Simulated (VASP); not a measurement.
Calculation: PBE GGA, VASP's PBE PAW potentials (set 64) (plane waves; VASP).

A VASP calculation is set up with these files.

### POSCAR
```
Ga31As32
1.0
 11.5222104212   0.0000000000   0.0000000000
  0.0000000000  11.5222104212   0.0000000000
  0.0000000000   0.0000000000  11.5222104212
Ga As
31 32
Cart
  5.7611052106   0.0000000000   0.0000000000
  8.6416578159   2.8805526053   0.0000000000
  8.6416578159   0.0000000000   2.8805526053
  0.0000000000   0.0000000000   0.0000000000
  2.8805526053   2.8805526053   0.0000000000
  5.7611052106   5.7611052106   0.0000000000
  8.6416578159   8.6416578159   0.0000000000
  2.8805526053   0.0000000000   2.8805526053
  5.7611052106   2.8805526053   2.8805526053
  8.6416578159   5.7611052106   2.8805526053
  5.7611052106   0.0000000000   5.7611052106
  8.6416578159   2.8805526053   5.7611052106
  8.6416578159   0.0000000000   8.6416578159
  0.0000000000   5.7611052106   0.0000000000
  2.8805526053   8.6416578159   0.0000000000
  0.0000000000   2.8805526053   2.8805526053
  2.8805526053   5.7611052106   2.8805526053
  5.7611052106   8.6416578159   2.8805526053
  0.0000000000   0.0000000000   5.7611052106
  2.8805526053   2.8805526053   5.7611052106
  8.6416578159   8.6416578159   5.7611052106
  2.8805526053   0.0000000000   8.6416578159
  5.7611052106   2.8805526053   8.6416578159
  8.6416578159   5.7611052106   8.6416578159
  0.0000000000   8.6416578159   2.8805526053
  0.0000000000   5.7611052106   5.7611052106
  2.8805526053   8.6416578159   5.7611052106
  0.0000000000   2.8805526053   8.6416578159
  2.8805526053   5.7611052106   8.6416578159
  5.7611052106   8.6416578159   8.6416578159
  0.0000000000   8.6416578159   8.6416578159
  7.2013815133   1.4402763027   1.4402763027
 10.0819341186   4.3208289080   1.4402763027
 10.0819341186   1.4402763027   4.3208289080
  1.4402763027   1.4402763027   1.4402763027
  4.3208289080   4.3208289080   1.4402763027
  7.2013815133   7.2013815133   1.4402763027
 10.0819341186  10.0819341186   1.4402763027
  4.3208289080   1.4402763027   4.3208289080
  7.2061401862   4.3684732480   4.3613409998
 10.0819341186   7.2013815133   4.3208289080
  7.2013815133   1.4402763027   7.2013815133
 10.0819341186   4.3208289080   7.2013815133
 10.0819341186   1.4402763027  10.0819341186
  1.4402763027   7.2013815133   1.4402763027
  4.3208289080  10.0819341186   1.4402763027
  1.4402763027   4.3208289080   4.3208289080
  4.3316136969   7.2208425267   4.3249423371
  7.2013815133  10.0819341186   4.3208289080
  1.4402763027   1.4402763027   7.2013815133
  4.3332037619   4.3685884701   7.2182615515
  7.1959660744   7.1732903642   7.2407068174
 10.0819341186  10.0819341186   7.2013815133
  4.3208289080   1.4402763027  10.0819341186
  7.2013815133   4.3208289080  10.0819341186
 10.0819341186   7.2013815133  10.0819341186
  1.4402763027  10.0819341186   4.3208289080
  1.4402763027   7.2013815133   7.2013815133
  4.3208289080  10.0819341186   7.2013815133
  1.4402763027   4.3208289080  10.0819341186
  4.3208289080   7.2013815133  10.0819341186
  7.2013815133  10.0819341186  10.0819341186
  1.4402763027  10.0819341186  10.0819341186
```

### KPOINTS
```
Automatic mesh
0
Gamma
1 1 1
0 0 0
```

INCAR:
```
ISPIN=2
ISYM=0
LASPH=T
NUPDOWN=3
ISIF=2
IBRION=2
EDIFF=1E-5   # SCF stop (eV)
NELM=100   # most electronic steps
EDIFFG=-0.03
ENCUT=400
LORBIT=10
SYSTEM=Ga31As32
GGA=PE   # PBE
NSW=60   # most ionic steps
ALGO=Fast   # Davidson, then RMM-DIIS
LMAXMIX=4
LCHARG=F
ISMEAR=0
PREC=Normal
MAGMOM=63*0.0476
LREAL=Auto   # projection in real space or not
NELECT=255.0
NELMIN=4
LWAVE=F
SIGMA=0.05   # width (eV)
```

POTCAR, in this order: Ga As (PBE.64 set). Program: vasp_gam.

Output

File OSZICAR:
```
...
       N       E                     dE             d eps       ncg     rms          rms(c)
DAV:   1    -0.248619091182E+03   -0.16633E-01   -0.75138E-01   712   0.155E+00    0.376E-01
RMM:   2    -0.248623581981E+03   -0.44908E-02   -0.54572E-02   640   0.410E-01    0.138E-01
RMM:   3    -0.248624249984E+03   -0.66800E-03   -0.81124E-03   663   0.160E-01    0.626E-02
RMM:   4    -0.248624321681E+03   -0.71697E-04   -0.13299E-03   672   0.634E-02    0.446E-02
RMM:   5    -0.248624331011E+03   -0.93299E-05   -0.35716E-04   646   0.327E-02    0.311E-02
RMM:   6    -0.248624335836E+03   -0.48254E-05   -0.99584E-05   613   0.164E-02
   3 F= -.24862434E+03 E0= -.24860417E+03  d E =-.102368E+00  mag=     3.0000
       N       E                     dE             d eps       ncg     rms          rms(c)
DAV:   1    -0.248651008250E+03   -0.26677E-01   -0.67494E-01   672   0.145E+00    0.330E-01
RMM:   2    -0.248654186306E+03   -0.31781E-02   -0.37203E-02   640   0.347E-01    0.152E-01
RMM:   3    -0.248654759338E+03   -0.57303E-03   -0.61062E-03   647   0.140E-01    0.700E-02
RMM:   4    -0.248654865942E+03   -0.10660E-03   -0.10756E-03   664   0.590E-02    0.481E-02
RMM:   5    -0.248654874743E+03   -0.88008E-05   -0.28868E-04   651   0.300E-02    0.380E-02
RMM:   6    -0.248654874878E+03   -0.13528E-06   -0.82325E-05   554   0.149E-02
   4 F= -.24865487E+03 E0= -.24863324E+03  d E =-.305390E-01  mag=     3.0000
       N       E                     dE             d eps       ncg     rms          rms(c)
DAV:   1    -0.248670368421E+03   -0.15494E-01   -0.27496E+00   640   0.291E+00    0.619E-01
RMM:   2    -0.248683774959E+03   -0.13407E-01   -0.15046E-01   640   0.698E-01    0.277E-01
RMM:   3    -0.248685829322E+03   -0.20544E-02   -0.23504E-02   649   0.280E-01    0.139E-01
RMM:   4    -0.248686239252E+03   -0.40993E-03   -0.40332E-03   663   0.113E-01    0.940E-02
RMM:   5    -0.248686268574E+03   -0.29323E-04   -0.92610E-04   654   0.557E-02    0.648E-02
RMM:   6    -0.248686280331E+03   -0.11757E-04   -0.29474E-04   652   0.289E-02    0.278E-02
RMM:   7    -0.248686290698E+03   -0.10366E-04   -0.85178E-05   538   0.148E-02    0.132E-02
RMM:   8    -0.248686290319E+03    0.37860E-06   -0.17769E-05   408   0.684E-03
   5 F= -.24868629E+03 E0= -.24866460E+03  d E =-.619545E-01  mag=     3.0000
       N       E                     dE             d eps       ncg     rms          rms(c)
DAV:   1    -0.248710008459E+03   -0.23718E-01   -0.11390E+00   704   0.165E+00    0.269E-01
RMM:   2    -0.248715583070E+03   -0.55746E-02   -0.58049E-02   640   0.352E-01    0.118E-01
RMM:   3    -0.248716617192E+03   -0.10341E-02   -0.97083E-03   664   0.145E-01    0.870E-02
RMM:   4    -0.248716649560E+03   -0.32367E-04   -0.12816E-03   657   0.563E-02    0.576E-02
RMM:   5    -0.248716637654E+03    0.11906E-04   -0.29449E-04   619   0.284E-02    0.280E-02
RMM:   6    -0.248716645411E+03   -0.77570E-05   -0.95444E-05   547   0.153E-02
   6 F= -.24871665E+03 E0= -.24869593E+03  d E =-.303551E-01  mag=     3.0000
       N       E                     dE             d eps       ncg     rms          rms(c)
DAV:   1    -0.248695926911E+03    0.20711E-01   -0.10129E+01   640   0.491E+00    0.897E-01
RMM:   2    -0.248745501356E+03   -0.49574E-01   -0.55500E-01   640   0.108E+00    0.297E-01
RMM:   3    -0.248756325454E+03   -0.10824E-01   -0.95863E-02   681   0.449E-01    0.278E-01
RMM:   4    -0.248756268471E+03    0.56983E-04   -0.96446E-03   651   0.163E-01    0.201E-01
RMM:   5    -0.248756084338E+03    0.18413E-03   -0.34216E-03   644   0.886E-02    0.890E-02
RMM:   6    -0.248756150090E+03   -0.65752E-04   -0.77585E-04   652   0.439E-02    0.432E-02
RMM:   7    -0.248756169681E+03   -0.19591E-04   -0.15480E-04   617   0.205E-02    0.198E-02
RMM:   8    -0.248756169629E+03    0.52527E-07   -0.45699E-05   461   0.109E-02
   7 F= -.24875617E+03 E0= -.24873757E+03  d E =-.698793E-01  mag=     3.0000
       N       E                     dE             d eps       ncg     rms          rms(c)
DAV:   1    -0.248757508005E+03   -0.13383E-02   -0.22786E+00   704   0.234E+00    0.411E-01
RMM:   2    -0.248768641579E+03   -0.11134E-01   -0.13167E-01   640   0.533E-01    0.135E-01
RMM:   3    -0.248771114553E+03   -0.24730E-02   -0.22549E-02   674   0.220E-01    0.113E-01
RMM:   4    -0.248771086863E+03    0.27689E-04   -0.24208E-03   654   0.811E-02    0.748E-02
RMM:   5    -0.248771052315E+03    0.34548E-04   -0.78759E-04   644   0.433E-02    0.319E-02
RMM:   6    -0.248771060732E+03   -0.84174E-05   -0.15751E-04   620   0.205E-02    0.176E-02
RMM:   7    -0.248771061228E+03   -0.49584E-06   -0.33173E-05   455   0.966E-03
   8 F= -.24877106E+03 E0= -.24875253E+03  d E =-.148916E-01  mag=     3.0000
       N       E                     dE             d eps       ncg     rms          rms(c)
DAV:   1    -0.248770994767E+03    0.65965E-04   -0.76356E-02   736   0.428E-01    0.744E-02
RMM:   2    -0.248771366073E+03   -0.37131E-03   -0.44550E-03   640   0.980E-02    0.258E-02
RMM:   3    -0.248771450918E+03   -0.84845E-04   -0.78173E-04   666   0.409E-02    0.208E-02
RMM:   4    -0.248771448792E+03    0.21263E-05   -0.85915E-05   490   0.155E-02
   9 F= -.24877145E+03 E0= -.24875292E+03  d E =-.152792E-01  mag=     3.0000
       N       E                     dE             d eps       ncg     rms          rms(c)
DAV:   1    -0.248774338465E+03   -0.28875E-02   -0.14291E-01   672   0.715E-01    0.143E-01
RMM:   2    -0.248775139422E+03   -0.80096E-03   -0.98872E-03   640   0.182E-01    0.455E-02
RMM:   3    -0.248775278749E+03   -0.13933E-03   -0.15078E-03   667   0.723E-02    0.277E-02
RMM:   4    -0.248775286555E+03   -0.78068E-05   -0.21864E-04   655   0.280E-02    0.161E-02
RMM:   5    -0.248775290141E+03   -0.35857E-05   -0.55968E-05   523   0.140E-02
  10 F= -.24877529E+03 E0= -.24875659E+03  d E =-.384135E-02  mag=     3.0000
       N       E                     dE             d eps       ncg     rms          rms(c)
DAV:   1    -0.248775379496E+03   -0.92940E-04   -0.78847E-03   752   0.168E-01    0.339E-02
RMM:   2    -0.248775428050E+03   -0.48555E-04   -0.57599E-04   640   0.439E-02    0.120E-02
RMM:   3    -0.248775437977E+03   -0.99269E-05   -0.92378E-05   558   0.179E-02    0.784E-03
RMM:   4    -0.248775438830E+03   -0.85328E-06   -0.13124E-05   389   0.691E-03
  11 F= -.24877544E+03 E0= -.24875671E+03  d E =-.399004E-02  mag=     3.0000
       N       E                     dE             d eps       ncg     rms          rms(c)
DAV:   1    -0.248776402908E+03   -0.96493E-03   -0.36553E-02   672   0.363E-01    0.656E-02
RMM:   2    -0.248776535885E+03   -0.13298E-03   -0.19337E-03   640   0.818E-02    0.253E-02
RMM:   3    -0.248776563216E+03   -0.27331E-04   -0.35317E-04   684   0.338E-02    0.158E-02
RMM:   4    -0.248776564086E+03   -0.87021E-06   -0.42441E-05   482   0.128E-02
  12 F= -.24877656E+03 E0= -.24875776E+03  d E =-.112526E-02  mag=     3.0000
       N       E                     dE             d eps       ncg     rms          rms(c)
DAV:   1    -0.248776661540E+03   -0.98324E-04   -0.67866E-03   736   0.156E-01    0.294E-02
RMM:   2    -0.248776685172E+03   -0.23631E-04   -0.36456E-04   640   0.356E-02    0.126E-02
RMM:   3    -0.248776690913E+03   -0.57411E-05   -0.70995E-05   547   0.151E-02    0.785E-03
RMM:   4    -0.248776691422E+03   -0.50938E-06   -0.94397E-06   383   0.582E-03
  13 F= -.24877669E+03 E0= -.24875786E+03  d E =-.125259E-02  mag=     3.0000
       N       E                     dE             d eps       ncg     rms          rms(c)
DAV:   1    -0.248777156362E+03   -0.46545E-03   -0.51768E-02   656   0.412E-01    0.716E-02
RMM:   2    -0.248777395005E+03   -0.23864E-03   -0.28349E-03   640   0.948E-02    0.245E-02
RMM:   3    -0.248777439516E+03   -0.44510E-04   -0.47436E-04   665   0.388E-02    0.164E-02
RMM:   4    -0.248777440724E+03   -0.12082E-05   -0.63892E-05   504   0.152E-02
  14 F= -.24877744E+03 E0= -.24875860E+03  d E =-.749302E-03  mag=     3.0000
```

**OUTCAR**
```
------------------------ aborting loop because EDIFF is reached ----------------------------------------
  FORCE on cell =-STRESS in cart. coord.  units (eV):
  Direction    XX          YY          ZZ          XY          YZ          ZX
  --------------------------------------------------------------------------------------
  Total       18.5930259     18.5032689     18.5349291     -0.1145708      0.0826152     -0.5236564
  in kB       19.4739141     19.3799046     19.4130648     -0.1199988      0.0865293     -0.5484658
  external PRESSURE =      19.4222945 kB  Pullay stress =       0.0000000 kB
  volume of cell :     1529.70
      direct lattice vectors                 reciprocal lattice vectors
    11.522210421  0.000000000  0.000000000     0.086788903  0.000000000  0.000000000
     0.000000000 11.522210421  0.000000000     0.000000000  0.086788903  0.000000000
     0.000000000  0.000000000 11.522210421     0.000000000  0.000000000  0.086788903
  FREE ENERGIE OF THE ION-ELECTRON SYSTEM (eV)
  ---------------------------------------------------
  free  energy   TOTEN  =      -248.7774407239 eV

  energy  without entropy=     -248.7397560382  energy(sigma->0) =     -248.75859838

 total charge

# of ion       s       p       d       tot
------------------------------------------
    1        1.079   1.135   0.124   2.337
    2        1.078   1.136   0.124   2.338
    3        1.078   1.137   0.124   2.339
    4        1.083   1.134   0.123   2.340
    5        1.078   1.135   0.124   2.337
    6        1.081   1.137   0.124   2.342
    7        1.078   1.136   0.124   2.337
    8        1.078   1.135   0.123   2.337
    9        1.081   1.119   0.120   2.320
   10        1.081   1.121   0.120   2.322
   11        1.081   1.136   0.124   2.341
   12        1.081   1.120   0.120   2.321
   13        1.078   1.135   0.123   2.336
   14        1.079   1.135   0.124   2.337
   15        1.078   1.136   0.124   2.338
   16        1.078   1.137   0.124   2.338
   17        1.081   1.122   0.120   2.323
   18        1.080   1.123   0.121   2.324
   19        1.079   1.135   0.124   2.337
   20        1.081   1.120   0.120   2.321
   21        1.080   1.124   0.121   2.325
   22        1.078   1.137   0.124   2.338
   23        1.081   1.121   0.120   2.322
   24        1.081   1.123   0.121   2.325
   25        1.078   1.136   0.124   2.338
   26        1.081   1.136   0.124   2.341
   27        1.080   1.124   0.121   2.325
   28        1.078   1.136   0.124   2.338
   29        1.080   1.123   0.120   2.324
   30        1.080   1.124   0.121   2.325
   31        1.078   1.136   0.124   2.338
   32        1.212   1.580   0.024   2.817
   33        1.212   1.581   0.024   2.817
   34        1.212   1.581   0.024   2.817
   35        1.214   1.585   0.024   2.822
   36        1.213   1.584   0.023   2.820
   37        1.213   1.584   0.024   2.820
   38        1.214   1.585   0.024   2.822
   39        1.213   1.584   0.024   2.820
   40        1.259   1.491   0.023   2.773
   41        1.213   1.584   0.023   2.820
   42        1.213   1.584   0.024   2.820
   43        1.213   1.584   0.023   2.820
   44        1.214   1.585   0.024   2.822
   45        1.213   1.579   0.024   2.816
   46        1.213   1.579   0.024   2.816
   47        1.213   1.584   0.023   2.820
   48        1.255   1.495   0.022   2.772
   49        1.213   1.584   0.023   2.820
   50        1.213   1.580   0.024   2.816
   51        1.258   1.493   0.022   2.772
   52        1.254   1.497   0.022   2.773
   53        1.213   1.579   0.024   2.816
   54        1.213   1.580   0.024   2.816
   55        1.213   1.584   0.023   2.820
   56        1.213   1.579   0.024   2.816
   57        1.213   1.580   0.024   2.816
   58        1.213   1.584   0.024   2.820
   59        1.213   1.584   0.023   2.820
   60        1.212   1.581   0.024   2.817
   61        1.213   1.584   0.024   2.820
   62        1.213   1.579   0.024   2.816
   63        1.214   1.585   0.024   2.822
--------------------------------------------------
tot         72.454  85.323   4.546 162.323

 magnetization (x)

# of ion       s       p       d       tot
------------------------------------------
    1        0.003   0.006   0.005   0.014
    2        0.014   0.004   0.003   0.020
    3        0.014   0.004   0.003   0.020
    4        0.023   0.005   0.002   0.031
    5        0.013   0.004   0.003   0.020
    6        0.023   0.003   0.002   0.027
    7        0.013   0.003   0.003   0.019
    8        0.013   0.003   0.003   0.019
    9        0.011   0.010   0.004   0.025
   10        0.011   0.008   0.004   0.023
   11        0.023   0.003   0.001   0.027
   12        0.011   0.010   0.004   0.025
   13        0.013   0.003   0.003   0.019
   14        0.003   0.006   0.005   0.014
   15        0.014   0.003   0.003   0.019
   16        0.014   0.004   0.003   0.020
   17        0.011   0.010   0.005   0.026
   18        0.011   0.009   0.005   0.025
...
```
(Selected blocks of OUTCAR.)

**CONTCAR**
```
Ga31As32
   1.00000000000000
    11.5222104212000005    0.0000000000000000    0.0000000000000000
     0.0000000000000000   11.5222104212000005    0.0000000000000000
     0.0000000000000000    0.0000000000000000   11.5222104212000005
  Ga              As
    31    32
Direct
     0.5000926954206464    0.0002757717538401    0.0002575893601158
     0.7490713830640159    0.2508605500171097    0.9991908126317925
     0.7492240313904072    0.9991400973532211    0.2508977504242060
     0.0000478903358710    0.9998909923461546    0.0000526565276021
     0.2511335334642274    0.2508179243901479    0.0010519570293696
     0.5000144721487191    0.5001269087297466    0.0003013591052773
     0.7490462465190735    0.7488401056393379    0.0009006470254691
     0.2513325909492599    0.0011479926307345    0.2513205059196044
     0.5050864606609751    0.2548362487531876    0.2549461798334851
     0.7454809133306000    0.4948902272497113    0.2546642500749494
     0.5000270775767279    0.0002545590614418    0.5002441566464603
     0.7453445575333996    0.2548081214113095    0.4950527898233765
     0.7488342544115472    0.0010265179183874    0.7489561194713426
     0.9999450950271062    0.4995657838042118    0.0002012481110888
     0.2510634575385228    0.7489799505326277    0.9992845384385560
     0.0009054307179142    0.2507464816885356    0.2509947462664101
     0.2541176640916931    0.5041692194405413    0.2542601619348052
     0.4958072941460824    0.7458620733368410    0.2541779301756918
     0.9999926982410849    0.0002144685384287    0.4999985205761415
     0.2545633205357524    0.2546137423735745    0.5048604633816649
     0.7460972043257789    0.7459882951185847    0.5041160644148979
     0.2509576729441194    0.9991601713510553    0.7492498063911575
     0.4953987122803631    0.2546176138284180    0.7455416168345232
     0.7458047020668389    0.5040806028961788    0.7458549648300660
     0.9993132380696980    0.7490220846479144    0.2510694977139895
     0.0000709779968733    0.5001159623002145    0.5002158481004518
     0.2540743257362502    0.7458977294653500    0.4957828926085258
     0.9991720472994603    0.2508945775942157    0.7491398063315154
     0.2542904003900687    0.4952745112377807    0.7458568970357192
     0.5042270417569880    0.7458822274063722    0.7460469755520784
     0.0007431571265975    0.7489302253910410    0.7491661792984563
     0.6251508678555208    0.1253605196530966    0.1254488543205331
     0.8748070779792272    0.3748051162055113    0.1253118297828297
     0.8747480313653679    0.1253046049594401    0.3749911823289332
     0.1253056796505421    0.1251463219427120    0.1253236382321136
     0.3756121899827676    0.3753745695781451    0.1267807466781857
     0.6247534056604562    0.6245224947754318    0.1266463059597327
     0.8748441934978640    0.8747480960052647    0.1252423759147880
     0.3756516956805058    0.1269534651711144    0.3756845036902257
     0.6146591169377833    0.3859918102821968    0.3857686981764288
     0.8736310256085797    0.6245540146059475    0.3753230937621101
     0.6245976686942015    0.1269349027822737    0.6245223367503383
     0.8735547228609709    0.3753385739393004    0.6245751960857783
     0.8747863549633398    0.1252034272889777    0.8748390925872884
     0.1251700817365490    0.6251095297503431    0.1252310689043740
     0.3749475036625953    0.8749830876878384    0.1252978987931480
     0.1264215029952379    0.3753335088846679    0.3755668590822231
     0.3838734550783668    0.6163452822005110    0.3840351408835903
     0.6246244603225269    0.8737925213885740    0.3754387432269725
     0.1252640812299188    0.1252581053339653    0.6252269480596813
     0.3847426325388196    0.3853999165270222    0.6154495137972088
     0.6165451875664524    0.6167885940139380    0.6164916219320604
     0.8748414117107065    0.8749901734049171    0.6251673958606114
     0.3750252319836897    0.1253277849662056    0.8748116209937200
     0.6245013638566708    0.3754416724556047    0.8737322949869389
     0.8747878736521977    0.6249757011594176    0.8749012823251686
     0.1252294782531953    0.8750527474899678    0.3750359518202703
     0.1264546154404614    0.6246493086718518    0.6248457963270863
     0.3753515793348106    0.8736956636140520    0.6247365678109663
     0.1251923163041129    0.3748752691506754    0.8750149058944235
     0.3753446704844352    0.6246000564371670    0.8737623872517806
     0.6250586268214668    0.8749659570979320    0.8749882052507927
     0.1251943491940046    0.8747764643697219    0.8749040106609122
```

The cell is charged, with a uniform compensating background. The supercell is sampled at Γ alone, which is coarse: total energies, pressure and levels can be off, energies of defects by several tenths of an eV.

The cell is a supercell with a defect, built from GaAs (zinc blende): vac_Ga, charge -2. NUPDOWN holds the total moment at 3 μB, a high-spin state. The ground state expected at this charge has one unpaired electron, so the energy and relaxed geometry here are those of an imposed spin state, not of the ground state.
